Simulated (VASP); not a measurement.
Level of theory: vdW-DF2, VASP's PBE PAW potentials (set 64) (plane waves; VASP).

The input files of a VASP run:

File KPOINTS:
```
k-points along high-symmetry lines
10
Line-mode
Reciprocal
  0.000000   0.000000   0.000000 ! GAMMA
  0.500000   0.000000   0.000000 ! M

  0.500000   0.000000   0.000000 ! M
  0.333333   0.333333   0.000000 ! K

  0.333333   0.333333   0.000000 ! K
  0.000000   0.000000   0.000000 ! GAMMA

  0.000000   0.000000   0.000000 ! GAMMA
  0.000000   0.000000   0.500000 ! A

  0.000000   0.000000   0.500000 ! A
  0.500000   0.000000   0.500000 ! L

  0.500000   0.000000   0.500000 ! L
  0.333333   0.333333   0.500000 ! H

  0.333333   0.333333   0.500000 ! H
  0.000000   0.000000   0.500000 ! A

  0.500000   0.000000   0.500000 ! L
  0.500000   0.000000   0.000000 ! M

  0.333333   0.333333   0.500000 ! H
  0.333333   0.333333   0.000000 ! K
```

File POSCAR:
```
PtTe2
1
    2.0983293442    -3.6344126123     0.0000000000
    2.0983293442     3.6344126123     0.0000000000
    0.0000000000     0.0000000000     5.8544893245
Te Pt
2 1
Direct
  0.3333330000   0.6666670000   0.2452295763
  0.6666670000   0.3333330000   0.7547704237
  0.0000000000   0.0000000000   0.0000000000
```

### INCAR
```
! general
SYSTEM  =PtTe2
PREC    =Accurate
ENCUT   =520
LREAL   =.False.
LASPH   =.True.
ICHARG  =11

! electronic loop
EDIFF   =1E-7
NELM    =100
ALGO    =Normal
LMAXMIX =6

! smearing
ISMEAR  =0
SIGMA   =0.05

! functional
GGA     =ML
LUSE_VDW=.True.
AGGAC   =0.0
ZAB_VDW =-1.8867

! output
LWAVE   =.False.
LCHARG  =.False.
LORBIT  =11
```

POTCAR, in this order: Te Pt (PBE.64 set). Program: vasp_std. Read from the step before: CHGCAR.

What VASP printed:

### OSZICAR
```
       N       E                     dE             d eps       ncg     rms          rms(c)
DAV:   1     0.117013415232E+03    0.11701E+03   -0.91434E+03  2708   0.122E+03
DAV:   2    -0.521732704170E+00   -0.11754E+03   -0.11468E+03  3520   0.207E+02
DAV:   3    -0.523685834431E+01   -0.47151E+01   -0.46536E+01  3281   0.449E+01
DAV:   4    -0.531040607360E+01   -0.73548E-01   -0.73535E-01  3956   0.586E+00
DAV:   5    -0.531113916123E+01   -0.73309E-03   -0.73308E-03  3437   0.483E-01
DAV:   6    -0.531117041075E+01   -0.31250E-04   -0.31249E-04  4026   0.708E-02
DAV:   7    -0.531117120838E+01   -0.79763E-06   -0.79765E-06  3415   0.771E-03
DAV:   8    -0.531117125350E+01   -0.45113E-07   -0.45013E-07  2828   0.139E-03
   1 F= -.53111713E+01 E0= -.53104566E+01  d E =-.142938E-02
```

OUTCAR:
```
 val. band max:        6.1258005114   @ k =   0.3704   0.2593   0.0000

 cond. band min:       6.1838886310   @ k =   0.2593   0.2593   0.0000



 k-point     1 :       0.0000    0.0000    0.0000
  band No.  band energies     occupation
      1      -6.4999      2.00000
      2      -4.4701      2.00000
      3       0.7508      2.00000
      4       1.5288      2.00000
      5       1.5288      2.00000
      6       3.1013      2.00000
      7       3.1013      2.00000
      8       3.8916      2.00000
      9       5.7938      2.00000
     10       5.7938      2.00000
     11       6.9546      0.00000
     12       7.3257      0.00000
     13       7.3257      0.00000
     14       9.4463      0.00000
     15       9.8235      0.00000

 k-point     2 :       0.0556    0.0000    0.0000
  band No.  band energies     occupation
      1      -6.4737      2.00000
      2      -4.4753      2.00000
      3       0.7826      2.00000
      4       1.5401      2.00000
      5       1.5428      2.00000
      6       3.0791      2.00000
      7       3.0876      2.00000
      8       3.8602      2.00000
      9       5.5981      2.00000
     10       5.7395      2.00000
     11       6.8193      0.00000
     12       7.3388      0.00000
     13       7.3476      0.00000
     14       9.6315      0.00000
     15      10.0244      0.00000

 k-point     3 :       0.1111    0.0000    0.0000
  band No.  band energies     occupation
      1      -6.3962      2.00000
      2      -4.4911      2.00000
      3       0.8761      2.00000
      4       1.5754      2.00000
      5       1.5836      2.00000
      6       3.0001      2.00000
      7       3.0510      2.00000
      8       3.7600      2.00000
      9       5.1740      2.00000
     10       5.5854      2.00000
     11       6.4813      0.00000
     12       7.3606      0.00000
     13       7.4100      0.00000
     14      10.0370      0.00000
     15      10.4598      0.00000

...
```

The density is held fixed in this step, so its total energy and stress have no physical meaning. Unless said otherwise, spin-orbit coupling is left out, though it shifts the bands of the heavy elements here.

The compound is PtTe2 in the 1T layered structure. It was relaxed first, which changed the volume by +22 %.
